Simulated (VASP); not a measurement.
A VASP calculation is set up with these files.

**INCAR**
```
SYSTEM = LaSb
PREC = Accurate
ENCUT = 400
EDIFF = 1E-6
NELM = 100
ALGO = Normal
LREAL = .FALSE.
LASPH = .TRUE.
ISMEAR = 1
SIGMA = 0.1
GGA = PE
LMAXMIX = 6
LWAVE = .FALSE.
LCHARG = .FALSE.
ISIF = 2
IBRION = 0
NSW = 3
TEBEG = 300
```

POSCAR:
```
LaSb
1
    0.0000000000     3.2811900000     3.2811900000
    3.2811900000     0.0000000000     3.2811900000
    3.2811900000     3.2811900000     0.0000000000
La Sb
1 1
Direct
  0.0000000000   0.0000000000   0.0000000000
  0.5000000000   0.5000000000   0.5000000000
```

### KPOINTS
```
Automatic mesh
0
Gamma
7 7 7
0 0 0
```

POTCAR, in this order: La Sb (PBE.64 set). Program: vasp_std.

Output

standard output:
```
 POSCAR found type information on POSCAR LaSb
 POSCAR found :  2 types and       2 ions
 Reading from existing POTCAR

 -----------------------------------------------------------------------------
|                                                                             |
|     EEEEEEE  RRRRRR   RRRRRR   OOOOOOO  RRRRRR      ###     ###     ###     |
|     E        R     R  R     R  O     O  R     R     ###     ###     ###     |
|     E        R     R  R     R  O     O  R     R     ###     ###     ###     |
|     EEEEE    RRRRRR   RRRRRR   O     O  RRRRRR       #       #       #      |
|     E        R   R    R   R    O     O  R   R                               |
|     E        R    R   R    R   O     O  R    R      ###     ###     ###     |
|     EEEEEEE  R     R  R     R  OOOOOOO  R     R     ###     ###     ###     |
|                                                                             |
|     Fatal error! IBRION=0, but no entry for POTIM on file INCAR. MUST       |
|     be specified!                                                           |
|                                                                             |
|       ---->  I REFUSE TO CONTINUE WITH THIS SICK JOB ... BYE!!! <----       |
|                                                                             |
 -----------------------------------------------------------------------------
```

Problem. Read input and log: which fault does this run have?
(A) fractional coordinates stand under the word Cartesian
(B) ENCUT is too low for a cell relaxation, so Pulay stress biases the volume
(C) SIGMA is far too large
(D) molecular dynamics (IBRION = 0) was asked for without POTIM

Solution. D, molecular dynamics (IBRION = 0) was asked for without POTIM. VASP stops with an error: Fatal error! IBRION=0, but no entry for POTIM on file INCAR. MUST be specified! ----> I REFUSE TO CONTINUE WITH THIS SICK JOB ... BYE!!! <----

To mend it, set POTIM to the time step in fs (1 to 2 fs suits most solids). The plain static run on this cell (PBE GGA, plane waves, VASP's PBE PAW potentials (set 64)) converges, and its OSZICAR ends with
```
   1 F= -.11577028E+02 E0= -.11576799E+02  d E =-.685601E-03
```

The structure comes from a computed database's LaSb entry (Fm-3m); how it stands against other phases isn't given here. The cell was not relaxed at this level.
